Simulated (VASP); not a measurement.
Output of a VASP run:

OSZICAR:
```
       N       E                     dE             d eps       ncg     rms          rms(c)
DAV:   1     0.302649262469E+02    0.30265E+02   -0.45719E+03  9416   0.833E+02
DAV:   2    -0.516500094329E+01   -0.35430E+02   -0.34202E+02  9756   0.170E+02
DAV:   3    -0.546211287716E+01   -0.29711E+00   -0.29538E+00 10734   0.178E+01
DAV:   4    -0.546348514708E+01   -0.13723E-02   -0.13722E-02 10355   0.113E+00
DAV:   5    -0.546350104837E+01   -0.15901E-04   -0.15902E-04 10885   0.104E-01    0.861E+00
DAV:   6    -0.519533322990E+01    0.26817E+00   -0.11478E+00  9438   0.102E+01    0.424E+00
DAV:   7    -0.518037443061E+01    0.14959E-01   -0.16645E-02 10511   0.114E+00    0.211E+00
DAV:   8    -0.517599689299E+01    0.43775E-02   -0.12391E-03 10183   0.304E-01    0.803E-02
DAV:   9    -0.517599627327E+01    0.61972E-06   -0.85370E-06 11429   0.325E-02
   1 F= -.51759963E+01 E0= -.51762789E+01  d E =0.848012E-03
```

File OUTCAR:
```
------------------------ aborting loop because EDIFF is reached ----------------------------------------
  FORCE on cell =-STRESS in cart. coord.  units (eV):
  Direction    XX          YY          ZZ          XY          YZ          ZX
  --------------------------------------------------------------------------------------
  Total        1.2761388      1.2620422      1.2079683     -0.0000000      0.0000000      0.0000000
  in kB      143.7612512    142.1732224    136.0816247     -0.0000000      0.0000000      0.0000000
  external PRESSURE =     140.6720327 kB  Pullay stress =       0.0000000 kB
  volume of cell :       14.22
      direct lattice vectors                 reciprocal lattice vectors
     0.000000000  1.919885000  1.933842000    -0.261053529  0.260432265  0.258552664
     1.915316000  0.000000000  1.933842000     0.261053529 -0.260432265  0.258552664
     1.915316000  1.919885000  0.000000000     0.261053529  0.260432265 -0.258552664
 POSITION                                       TOTAL-FORCE (eV/Angst)
 -----------------------------------------------------------------------------------
      0.00000      0.00000      0.00000         0.000000      0.000000      0.000000
 -----------------------------------------------------------------------------------
    total drift:                                0.000000     -0.000000      0.000000
  FREE ENERGIE OF THE ION-ELECTRON SYSTEM (eV)
  ---------------------------------------------------
  free  energy   TOTEN  =        -5.1759962733 eV

  energy  without entropy=       -5.1768442850  energy(sigma->0) =       -5.17627894
```
(Selected blocks of OUTCAR.)

**POSCAR**
```
Pd
1
    0.0000000000     1.9198850000     1.9338420000
    1.9153160000     0.0000000000     1.9338420000
    1.9153160000     1.9198850000     0.0000000000
Pd
1
Direct
  0.0000000000   0.0000000000   0.0000000000
```

Task: Reconstruct the remaining input files.

Result: One answer among several that fit: the input of the run itself, PBE GGA, plane waves, VASP's PBE PAW potentials (set 64).

INCAR:
```
# general
SYSTEM  = Pd
PREC    = Accurate
ENCUT   = 400
LREAL   = .False.
LASPH   = .True.

# electronic loop
EDIFF   = 1E-6
NELM    = 100
ALGO    = Normal
LMAXMIX = 4

# smearing
ISMEAR  = 1
SIGMA   = 0.1

# functional
GGA     = PE

# ions
ISIF    = 2

# output
LWAVE   = .False.
LCHARG  = .False.
```

KPOINTS:
```
K-points
0
gamma
 15 15 15
0 0 0
```

POTCAR, in this order: Pd (PBE.64 set). Program: vasp_std.

The compound is Pd in the fcc structure. The cell was not relaxed at this level, and the lattice is strained from cubic to face-centred orthorhombic.
